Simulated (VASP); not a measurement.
A VASP 6.6.1 single-point calculation on SrZrO3

INCAR

```
GGA = PE
LWAVE = .FALSE.
ALGO = All
EDIFF = 1E-7
ISMEAR = -1
NELM = 120
PREC = Accurate
LREAL = .FALSE.
ENCUT = 520
IBRION = -1
NSW = 0
LASPH = .TRUE.
ISIF = 2
SIGMA = 0.02
LCHARG = .FALSE.
NBANDS = 28
```

KPOINTS

```
KPOINTS created by Atomic Simulation Environment
0
Gamma
6 6 6
0 0 0
```

POSCAR

```
Sr Zr O
 1.0000000000000000
     3.9817608911000000    0.0000000000000000    0.0000000000000000
     0.0000000000000000    3.9817608911000000    0.0000000000000000
     0.0000000000000000    0.0000000000000000    4.2333288221999998
 Sr  Zr  O
   1   1   3
Cartesian
  0.0000000000000000  0.0000000000000000  0.0000000000000000
  1.9908804455500000  1.9908804455500000  2.1166644110999999
  1.9908804455500000  1.9908804455500000  0.0000000000000000
  1.9908804455500000  0.0000000000000000  2.1166644110999999
  0.0000000000000000  1.9908804455500000  2.1166644110999999
```

The recommended PBE PAW datasets give the neutral cell 40 valence electrons.

Command

```
mpirun -np 1 vasp_std
```

OSZICAR

```
N       E                     dE             d eps       ncg     rms           ort
DAV:   1     0.307293337003E+03    0.30729E+03   -0.23962E+04  1120   0.148E+03
DAV:   2    -0.275651429832E+02   -0.33486E+03   -0.32581E+03  1120   0.362E+02
DAV:   3    -0.476871284522E+02   -0.20122E+02   -0.20047E+02  1120   0.810E+01
DAV:   4    -0.482130673810E+02   -0.52594E+00   -0.52522E+00  1120   0.107E+01
DAV:   5    -0.482190017216E+02   -0.59343E-02   -0.59333E-02  1120   0.109E+00
SDA:   6    -0.261941251567E+02    0.22025E+02   -0.59333E-02  1120   0.713E+02   0.000E+00
CGA:   7    -0.394466767659E+02   -0.13253E+02   -0.13211E+02  1120   0.276E+01  -0.106E+01
CGA:   8    -0.406532593475E+02   -0.12066E+01   -0.12374E+01  1120   0.794E+00  -0.145E+00
CGA:   9    -0.408612057765E+02   -0.20795E+00   -0.20829E+00  1120   0.191E+00  -0.462E-02
CGA:  10    -0.409122181474E+02   -0.51012E-01   -0.51019E-01  1120   0.404E-01  -0.501E-04
...
CGA:  22    -0.409346361617E+02   -0.25437E-05   -0.24643E-05  1120   0.215E-05   0.760E-06
CGA:  23    -0.409346377748E+02   -0.16131E-05   -0.17022E-05  1120   0.183E-05  -0.298E-06
CGA:  24    -0.409346385790E+02   -0.80419E-06   -0.80053E-06  1120   0.135E-05   0.396E-07
CGA:  25    -0.409346391880E+02   -0.60899E-06   -0.60853E-06  1120   0.736E-06   0.320E-07
CGA:  26    -0.409346396359E+02   -0.44789E-06   -0.47096E-06  1120   0.651E-06  -0.116E-06
CGA:  27    -0.409346398952E+02   -0.25929E-06   -0.26005E-06  1120   0.425E-06  -0.249E-07
CGA:  28    -0.409346401024E+02   -0.20719E-06   -0.21208E-06  1120   0.260E-06  -0.700E-07
CGA:  29    -0.409346402210E+02   -0.11859E-06   -0.12080E-06  1120   0.152E-06  -0.221E-07
CGA:  30    -0.409346402948E+02   -0.73864E-07   -0.75031E-07  1120   0.944E-07  -0.157E-07
   1 F= -.40934640E+02 E0= -.40934640E+02  d E =-.225363E-11
```

From OUTCAR

```
k-points           NKPTS =     40   k-points in BZ     NKDIM =     40   number of bands    NBANDS=     28

   NELECT =      40.0000    total number of electrons

   dimension x,y,z NGX =    30 NGY =   30 NGZ =   32
   dimension x,y,z NGXF=    60 NGYF=   60 NGZF=   64

  energy-cutoff  :      520.00
  volume of cell :       67.12
      direct lattice vectors                 reciprocal lattice vectors
     3.981760891  0.000000000  0.000000000     0.251145166  0.000000000  0.000000000
     0.000000000  3.981760891  0.000000000     0.000000000  0.251145166  0.000000000
     0.000000000  0.000000000  4.233328822     0.000000000  0.000000000  0.236220724

 k-points in reciprocal lattice and weights: KPOINTS created by Atomic Simulation Env
   0.00000000  0.00000000  0.00000000       0.005
   0.16666667  0.00000000  0.00000000       0.019
   0.33333333  0.00000000  0.00000000       0.019
   0.50000000  0.00000000  0.00000000       0.009
   0.16666667  0.16666667  0.00000000       0.019
   0.33333333  0.16666667  0.00000000       0.037
   0.50000000  0.16666667  0.00000000       0.019
   0.33333333  0.33333333  0.00000000       0.019
   ...

 E-fermi :   4.7516

 k-point     1 :       0.0000    0.0000    0.0000
  band No.  band energies     occupation
      1     -42.2579      2.00000
      2     -29.0621      2.00000
      3     -20.6080      2.00000
      4     -20.6080      2.00000
      5     -20.4774      2.00000
      6     -12.5776      2.00000
      7     -12.2959      2.00000
      8     -11.9404      2.00000
      9     -11.0616      2.00000
     10     -11.0010      2.00000
     11     -11.0010      2.00000
     12       2.1843      2.00000
     13       2.5734      2.00000
     14       2.5734      2.00000
     15       2.9980      2.00000
     16       3.2163      2.00000
     17       3.2163      2.00000
     18       3.8815      2.00000
     19       4.1334      2.00000
     20       4.1334      2.00000
     21       7.6239      0.00000
     22       7.6239      0.00000
     23       7.8906      0.00000
     24       9.0401      0.00000
     25       9.1562      0.00000
     26       9.5242      0.00000
     27      12.2577      0.00000
     28      12.6978      0.00000

 k-point     2 :       0.1667    0.0000    0.0000
  band No.  band energies     occupation
      1     -42.2560      2.00000
      2     -29.0588      2.00000
      3     -20.7339      2.00000
      4     -20.6045      2.00000
      5     -20.4736      2.00000
      6     -12.5912      2.00000
      7     -12.0569      2.00000
      8     -11.9398      2.00000
      9     -11.0565      2.00000
     10     -10.9945      2.00000
     11     -10.8186      2.00000
     12       2.0962      2.00000
     13       2.2112      2.00000
     14       2.4220      2.00000
     15       2.6998      2.00000
     16       2.9555      2.00000
     17       2.9783      2.00000
     18       3.1885      2.00000
     19       3.8160      2.00000
     20       4.0836      2.00000
     21       7.7422      0.00000
     22       8.3538      0.00000
     23       8.5949      0.00000
     24       9.4672      0.00000
     25       9.7520      0.00000
     26       9.9493      0.00000
     27      12.3755      0.00000
     28      12.4485      0.00000

 ...

  Total        9.3237018      9.3237018      1.3829325      0.0000000      0.0000000      0.0000000
  in kB      222.5699880    222.5699880     33.0125611      0.0000000      0.0000000      0.0000000
  external PRESSURE =     159.3841791 kB  Pullay stress =       0.0000000 kB

 POSITION                                       TOTAL-FORCE (eV/Angst)
 -----------------------------------------------------------------------------------
      0.00000      0.00000      0.00000         0.000000      0.000000      0.000000
      1.99088      1.99088      2.11666         0.000000      0.000000      0.000000
      1.99088      1.99088      0.00000         0.000000      0.000000      0.000000
      1.99088      0.00000      2.11666         0.000000      0.000000      0.000000
      0.00000      1.99088      2.11666         0.000000      0.000000      0.000000
 -----------------------------------------------------------------------------------
    total drift:                                0.000000      0.000000     -0.000000

  FREE ENERGIE OF THE ION-ELECTRON SYSTEM (eV)
  ---------------------------------------------------
  free  energy   TOTEN  =       -40.9346402948 eV

  energy  without entropy=      -40.9346402948  energy(sigma->0) =      -40.93464029
```

It converged. Results: gap between bands v and c on the k mesh 3.32 eV; least direct gap on the k mesh 3.49 eV; pressure 15.9 GPa. Band v is the last that the valence electrons fill when counted band by band, and c is the next.

On sound settings PBE gives a gap of 3.32 eV on its mesh and a pressure of 15.9 GPa for the intended cell.

The run took about 79 s on one core of a shared host (Intel Xeon Platinum 8488C) and held 0.28 GiB at most.
